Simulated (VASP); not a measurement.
Computed with revPBE GGA, VASP's PBE PAW potentials (set 64) (plane waves; VASP 6.6.1).

Input for VASP

POSCAR:
```
Ni3Fe
1
    3.5728035807     0.0000000000     0.0000000000
   -0.0000000000     3.5728035807     0.0000000000
    0.0000000000    -0.0000000000     3.5728035807
Fe Ni
1 3
Direct
  0.0000000000   0.0000000000   0.0000000000
  0.0000000000   0.5000000000   0.5000000000
  0.5000000000   0.0000000000   0.5000000000
  0.5000000000   0.5000000000   0.0000000000
```

### INCAR
```
! general
SYSTEM  = Ni3Fe
PREC    = Accurate
ENCUT   = 520
LREAL   = .FALSE.
LASPH   = .TRUE.
ICHARG  = 11   ! fixed density

! electronic loop
EDIFF   = 1E-7   ! SCF stop (eV)
NELM    = 100
ALGO    = Normal   ! blocked Davidson
LMAXMIX = 4

! smearing
ISMEAR  = 0
SIGMA   = 0.05   ! width (eV)

! functional
GGA     = RE   ! revPBE

! spin
ISPIN   = 2   ! spin-polarised
MAGMOM  = 3.0 3*0.7

! output
LWAVE   = .FALSE.
LCHARG  = .FALSE.
LORBIT  = 11   ! lm-projected
```

### KPOINTS
```
k-points along high-symmetry lines
15
Line-mode
Reciprocal
  0.000000   0.000000   0.000000 ! GAMMA
  0.000000   0.500000   0.000000 ! X

  0.000000   0.500000   0.000000 ! X
  0.500000   0.500000   0.000000 ! M

  0.500000   0.500000   0.000000 ! M
  0.000000   0.000000   0.000000 ! GAMMA

  0.000000   0.000000   0.000000 ! GAMMA
  0.500000   0.500000   0.500000 ! R

  0.500000   0.500000   0.500000 ! R
  0.000000   0.500000   0.000000 ! X

  0.500000   0.500000   0.500000 ! R
  0.500000   0.500000   0.000000 ! M
```

POTCAR, in this order: Fe Ni (PBE.64 set). Program: vasp_std. Read from the step before: CHGCAR.

The run wrote:

OSZICAR:
```
       N       E                     dE             d eps       ncg     rms          rms(c)
DAV:   1     0.238900409511E+03    0.23890E+03   -0.17707E+04  9560   0.207E+03
DAV:   2    -0.880721207568E+01   -0.24771E+03   -0.23790E+03  9360   0.355E+02
DAV:   3    -0.216298845477E+02   -0.12823E+02   -0.12044E+02  9596   0.110E+02
DAV:   4    -0.218088088527E+02   -0.17892E+00   -0.17842E+00 10284   0.132E+01
DAV:   5    -0.218141518212E+02   -0.53430E-02   -0.53422E-02 13014   0.177E+00
DAV:   6    -0.218142757749E+02   -0.12395E-03   -0.12395E-03 11022   0.254E-01
DAV:   7    -0.218142783282E+02   -0.25534E-05   -0.25528E-05 13114   0.333E-02
DAV:   8    -0.218142783516E+02   -0.23332E-07   -0.24523E-07  8002   0.387E-03
   1 F= -.21814278E+02 E0= -.21811949E+02  d E =-.465901E-02  mag=     4.7775
```

**OUTCAR**
```



 magnetization (x)

# of ion       s       p       d       tot
------------------------------------------
    1        0.011   0.002   2.929   2.942
    2       -0.021  -0.038   0.738   0.679
    3       -0.021  -0.038   0.738   0.679
    4       -0.021  -0.038   0.738   0.679
--------------------------------------------------
tot         -0.052  -0.112   5.143   4.979
```
(Selected blocks of OUTCAR.)

File OUTCAR:
```
 val. band max:        8.4671326126   @ k =   0.3571   0.3571   0.3571

 cond. band min:       8.4762630298   @ k =   0.1071   0.5000   0.0000



 spin component 1

 k-point     1 :       0.0000    0.0000    0.0000
  band No.  band energies     occupation
      1      -0.5162      1.00000
      2       3.1966      1.00000
      3       3.1966      1.00000
      4       3.9042      1.00000
      5       3.9207      1.00000
      6       3.9207      1.00000
      7       3.9207      1.00000
      8       5.7242      1.00000
      9       5.7242      1.00000
     10       5.7242      1.00000
     11       6.6856      1.00000
     12       6.6856      1.00000
     13       7.5174      1.00000
     14       7.5174      1.00000
     15       7.5759      1.00000
     16       7.6021      1.00000
     17       7.6021      1.00000
     18       7.6021      1.00000
     19       7.7370      1.00000
     20       7.7370      1.00000
     21       7.7370      1.00000
     22      10.6264      0.00000
     23      10.6264      0.00000
     24      10.6264      0.00000
     25      17.0151      0.00000
     26      17.0154      0.00000

 k-point     2 :       0.0000    0.0357    0.0000
  band No.  band energies     occupation
      1      -0.4999      1.00000
      2       3.2020      1.00000
      3       3.2040      1.00000
      4       3.9100      1.00000
      5       3.9254      1.00000
      6       3.9261      1.00000
      7       3.9261      1.00000
      8       5.7186      1.00000
      9       5.7283      1.00000
     10       5.7283      1.00000
     11       6.6794      1.00000
     12       6.6873      1.00000
     13       7.5104      1.00000
     14       7.5145      1.00000
     15       7.5708      1.00000
     16       7.5769      1.00000
     17       7.5769      1.00000
     18       7.6021      1.00000
     19       7.7163      1.00000
     20       7.7163      1.00000
     21       7.7371      1.00000
...
```

The density is held fixed in this step, so its total energy and stress have no physical meaning. The occupations and magnetic moments are summed over the k-points of the path alone, not over a regular mesh, so they are not the moments of the self-consistent state. Ni3Fe is a metal: the printed band edges are only the sampled levels next to the Fermi level, not the edges of a gap.

The compound is Ni3Fe in the L1_2 structure. It was relaxed first.
